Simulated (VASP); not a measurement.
These are PBEsol GGA, VASP's PBE PAW potentials (set 64) (plane waves; VASP 6.6.1) values and carry that method's errors.

Gaps are without spin-orbit coupling.

Task: Order these relaxed crystals by band gap, smallest first: SnSe2, P-3m1 (164); BaS, Fm-3m (225); HgF, I4/mmm (139); AlN, F-43m (216).

Result: SnSe2, P-3m1 (164) (0.59 eV), HgF, I4/mmm (139) (1.44 eV), BaS, Fm-3m (225) (1.96 eV), AlN, F-43m (216) (3.18 eV)
